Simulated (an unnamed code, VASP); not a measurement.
# Cross-check of SnSe between VASP and the unnamed code, part 2 of 2

Wanted: the spread between two codes on one cell, functional and k mesh. The cell is generated by rule, not measured, and may not be a known phase. The cell is taken from a series of runs on this material, whose earlier steps may have relaxed, scaled, displaced or heated it; both programs get it as it stands.

VASP 6.6.1 and the unnamed code.

So far. Step 2 (unnamed code: single point, PBEsol, pair 1): The run ends at a pressure of -0.11 GPa, with forces up to 0.14 eV/Å. Step 3 (VASP: single point, PBEsol, pair 1): The run ends at a pressure of -0.09 GPa, with forces up to 0.15 eV/Å.

The structure was built from a prototype and need not be the compound's stable phase.

## (6) the unnamed code: single point, PBEsol, pair 2

Level of this step: the unnamed code beside VASP: Kohn-Sham DFT, plane waves, PBEsol (unnamed code).

The same cell, functional, mesh and smearing now go to the unnamed code, which takes its cutoff from its data sets.

The cell is taken from a series of runs on this material, whose earlier steps may have relaxed, scaled, displaced or heated it; both programs get it as it stands.

input.yaml

```yaml
crystal:
  lattice:
    - [0.0, -3.3296317145, -3.3296317145]
    - [0.0, 3.3296317145, -3.3296317145]
    - [6.6592634289, 0.0, 0.0]
  atoms:
    - { symbol: Sn, position: [0.505218271, 0.5126983575, 0.5] }
    - { symbol: Sn, position: [-0.005218271, -0.0126983575, 0.0] }
    - { symbol: Se, position: [0.0258305914, 0.4371427661, 0.75] }
    - { symbol: Se, position: [0.4741694086, 0.0628572339, 0.25] }
kpoints:
  mp_grid: { grid: [8, 8, 6] }
hamiltonian:
  xc: pbesol
scf:
  occupations: { method: methfessel_paxton, width: 0.15 }
output:
  forces: true
  stress: true
  eigenvalues: true
```

The run is started by

```
> dft run input.yaml --threads 4 --pin off --max-ram 7168MiB --backend cpu --events-out ev --progress --plain --runs-dir out
```

Numbers of over 12 decimals in the logs are rounded to 6 here.

Log:

```text
[...]
Crystal: 4 atoms, lattice volume = 147.655 Å³
Basis set: ecut = 420 eV, 2887 PW (Γ), exchange–correlation on 64×64×90 points (8 copies of the dense FFT grid, shifted against one another)
Bands: 36, of which v1, the nominal top of the filled ones, is band 30 counted from 1 (29 counted from 0)
Symmetry: 2 space group operations
[...]
k-points: 136 of 384 (time reversal used)
[...]
k-point 0: bands = [... 26 lower, 3.2975, 3.3961, 3.4851, 4.8282, 5.6075, 6.9564, 7.0436, 7.4878, ... 2 higher]
  k-point 1: bands = [... 26 lower, 3.1923, 3.2672, 3.6918, 4.8157, 5.6541, 6.7587, 7.2424, 7.6989, ... 2 higher]
  k-point 2: bands = [... 26 lower, 2.9297, 2.9636, 4.1414, 4.7538, 5.7935, 6.3707, 7.7732, 8.1894, ... 2 higher]
  k-point 135: bands = [... 26 lower, 1.8871, 1.8871, 5.4742, 5.4742, 7.2553, 7.2553, 8.0015, 8.0015, ... 2 higher]
[key lines of the parts left out:]
SCF converged after 8 iterations
Free energy (F): -22748.439098 eV
Fermi energy:    5.562370 eV
P = ⅓ Tr σ = -0.1618 GPa (-1.618 kbar)
```

It took 13 s on 4 threads of Arm Neoverse V2, shared host.

The run ends at a pressure of -0.16 GPa, with forces up to 0.27 eV/Å.

## (7) Comparison

What differs besides the data sets and the points named for the pairs above, as far as they apply: the data sets hold 60 valence electrons in the unnamed code (on its default PAW (the set named soft_2) files) and 40 in VASP. Total energies have different zeros and are not compared.

Compared:

```csv
quantity,unnamed code,VASP,difference
pressure (GPa),-0.16,-0.14,-0.02
```

Forces (eV/Å; atoms numbered as in POSCAR):

```csv
atom,"unnamed code x, y, z","VASP x, y, z"
Sn1,"0.171, 0.087, -0.188","0.172, 0.092, -0.200"
Sn2,"0.171, -0.087, 0.188","0.172, -0.092, 0.200"
Se3,"-0.171, 0.009, -0.006","-0.172, 0.016, -0.011"
Se4,"-0.171, -0.009, 0.006","-0.172, -0.016, 0.011"
```

The forces differ by 6.6 meV/Å r.m.s., which is 4.9 % of the r.m.s. force of 0.134 eV/Å (both taken over all components).

## (8) the unnamed code: single point, PBEsol, pair 3

A single point takes one fixed geometry, so differences don't come from the geometry; what else differs is listed under the comparison.

The cell is taken from a series of runs on this material, whose earlier steps may have relaxed, scaled, displaced or heated it; both programs get it as it stands.

input.yaml, the sections that differ from step 6:

```yaml
crystal:
  lattice:
    - [0.0, -3.3296317145, -3.3296317145]
    - [0.0, 3.3296317145, -3.3296317145]
    - [6.6592634289, 0.0, 0.0]
  atoms:
    - { symbol: Sn, position: [0.5097842582, 0.5238094203, 0.5] }
    - { symbol: Sn, position: [-0.0097842582, -0.0238094203, 0.0] }
    - { symbol: Se, position: [0.0484323589, 0.3821426864, 0.75] }
    - { symbol: Se, position: [0.4515676411, 0.1178573136, 0.25] }
# kpoints, hamiltonian, scf, output: as in step 6
```

Log:

```text
[...]
Crystal: 4 atoms, lattice volume = 147.655 Å³
Basis set: ecut = 420 eV, 2887 PW (Γ), exchange–correlation on 64×64×90 points (8 copies of the dense FFT grid, shifted against one another)
Bands: 36, of which v1, the nominal top of the filled ones, is band 30 counted from 1 (29 counted from 0)
Symmetry: 2 space group operations
[...]
k-points: 136 of 384 (time reversal used)
[...]
k-point 0: bands = [... 26 lower, 3.2217, 3.5396, 3.8563, 4.4865, 5.6700, 6.5755, 6.8566, 8.1377, ... 2 higher]
  k-point 1: bands = [... 26 lower, 3.1616, 3.3972, 3.9647, 4.4308, 5.7550, 6.4605, 7.0467, 8.3571, ... 2 higher]
  k-point 2: bands = [... 26 lower, 2.9818, 3.0547, 4.1762, 4.3757, 5.8946, 6.2487, 7.6080, 8.7975, ... 2 higher]
  k-point 135: bands = [... 26 lower, 2.0327, 2.0327, 4.9229, 4.9229, 7.1623, 7.1623, 8.2752, 8.2752, ... 2 higher]
[key lines of the parts left out:]
SCF converged after 7 iterations
Free energy (F): -22748.333320 eV
Fermi energy:    5.510694 eV
P = ⅓ Tr σ = -0.0180 GPa (-0.180 kbar)
```

The job ended after 13 s (4 threads of Arm Neoverse V2, shared host).

The run ends at a pressure of -0.02 GPa, with forces up to 0.88 eV/Å.

## (9) VASP: single point, PBEsol, pair 3

The same cell, functional, mesh and smearing now go to VASP, with its own data sets.

INCAR

```
SYSTEM = SnSe
PREC = Accurate
ENCUT = 500
EDIFF = 1E-06
NELM = 120
ISMEAR = 1
SIGMA = 0.15
LREAL = .FALSE.
ALGO = Normal
GGA = PS
NBANDS = 26
LORBIT = 11
LWAVE = .FALSE.
LCHARG = .FALSE.
ISIF = 2
LASPH = .TRUE.
GGA_COMPAT = .FALSE.
EFERMI = MIDGAP
KPAR = 2
```

POSCAR

```
SnSe
1.0
    0.0000000000     -3.3296317145     -3.3296317145
    0.0000000000      3.3296317145     -3.3296317145
    6.6592634289      0.0000000000      0.0000000000
Sn Se
2 2
Direct
    0.5097842582      0.5238094203      0.5000000000
    0.9902157418      0.9761905797      0.0000000000
    0.0484323589      0.3821426864      0.7500000000
    0.4515676411      0.1178573136      0.2500000000
```

KPOINTS

```
Automatic mesh
0
Gamma
8 8 6
0 0 0
```

Potentials, in the order of the species: Sn_d and Se (PBE family, release 64).

The run is started by

```
> mpirun -np 2 vasp_std
```

Log:

```text
[... set-up lines as in an earlier step ...]
 entering main loop
       N       E                     dE             d eps       ncg     rms          rms(c)
DAV:   1     0.337333121504E+03    0.33733E+03   -0.18413E+04  7082   0.170E+03
DAV:   2     0.307339092553E+02   -0.30660E+03   -0.30118E+03  7290   0.419E+02
DAV:   3    -0.150121003453E+02   -0.45746E+02   -0.44684E+02  8998   0.156E+02
DAV:   4    -0.171581164559E+02   -0.21460E+01   -0.21390E+01  7868   0.356E+01
[...]
DAV:  12    -0.165744508344E+02   -0.44877E-05   -0.28516E-05  8448   0.289E-02    0.652E-03
DAV:  13    -0.165744543323E+02   -0.34980E-05   -0.76227E-06  6364   0.195E-02    0.208E-03
DAV:  14    -0.165744544863E+02   -0.15401E-06   -0.57316E-07  4878   0.759E-03
   1 F= -.16574454E+02 E0= -.16574581E+02  d E =0.379091E-03
```

From OUTCAR (step 9):

```text
  Total        0.6650981     -0.2484580     -0.3830378      0.0000000     -1.2356878      0.0000000
  in kB        7.2168507     -2.6959692     -4.1562689      0.0000000    -13.4082079      0.0000000
  external PRESSURE =       0.1215375 kB  Pullay stress =       0.0000000 kB

 POSITION                                       TOTAL-FORCE (eV/Angst)
 -----------------------------------------------------------------------------------
      3.32963      0.04670     -3.44149         0.622711      0.296163     -0.568239
      0.00000     -0.04670     -6.54741         0.622711     -0.296163      0.568239
      4.99445      1.11113     -1.43366        -0.622711      0.500747     -0.359650
      1.66482     -1.11113     -1.89598        -0.622711     -0.500747      0.359650
 -----------------------------------------------------------------------------------
    total drift:                                0.000088      0.000000      0.000000

  FREE ENERGIE OF THE ION-ELECTRON SYSTEM (eV)
  ---------------------------------------------------
  free  energy   TOTEN  =       -16.5744544863 eV

  energy  without entropy=      -16.5748335769  energy(sigma->0) =      -16.57458085

[... 2 parts as in an earlier step ...]

[... 1 further part left out ...]
[key lines of the parts left out:]
E-fermi :   3.0458
```

The run ends at a pressure of 0.01 GPa, with forces up to 0.89 eV/Å.

## (10) Differences

What differs besides the data sets and the points named for the pairs above, as far as they apply: the data sets hold 60 valence electrons in the unnamed code (on its default PAW (the set named soft_2) files) and 40 in VASP. Total energies have different zeros and are not compared.

The two programs side by side:

```csv
quantity,unnamed code,VASP,difference
pressure (GPa),-0.02,0.01,-0.03
gap on the k mesh (eV),0.395,0.387,+0.008
```

Forces (eV/Å; atoms numbered as in POSCAR):

```csv
atom,"unnamed code x, y, z","VASP x, y, z"
Sn1,"0.618, 0.288, -0.551","0.623, 0.296, -0.568"
Sn2,"0.618, -0.288, 0.551","0.623, -0.296, 0.568"
Se3,"-0.618, 0.493, -0.353","-0.623, 0.501, -0.360"
Se4,"-0.618, -0.493, 0.353","-0.623, -0.501, 0.360"
```

The forces differ by 9.3 meV/Å r.m.s., which is 1.8 % of the r.m.s. force of 0.511 eV/Å (both taken over all components). A gap on the mesh is an upper bound, since the band edges may lie between its points.

## (11) Summary of results

| Property | Result |
| --- | --- |
| r.m.s. force difference (single point, PBEsol, pair 1) | 5.0 meV/Å |
| r.m.s. force difference (single point, PBEsol, pair 2) | 6.6 meV/Å |
| r.m.s. force difference (single point, PBEsol, pair 3) | 1.8 % of the r.m.s. force |

The r.m.s. force difference is 1.8 % of the r.m.s. force (single point, PBEsol, pair 3), within the 3 % picked in this series as the mark of a large difference. The data sets hold unlike numbers of valence electrons (60 in the unnamed code and 40 in VASP), so part of the differences may come from the potentials. 4 further pairs of this series are not shown here. Such differences can come from data sets, numerical settings and the points named under the comparisons, not from the functional's error against experiment.

[Lines on the potential files, build, host, timing and source positions are cut from VASP's logs without a mark.]

[Logs are printed without paths, hosts, clocks, repeated set-up lines and the standing remarks that a program may print on its own settings, such as how far it seeks lower states.]

[Hosts, paths, dates, database ids (printed as entryN), source tags and the programs' standing remarks are cut or masked in the printed files.]

[VASP runs that did not converge can be left out without a line of their own.]
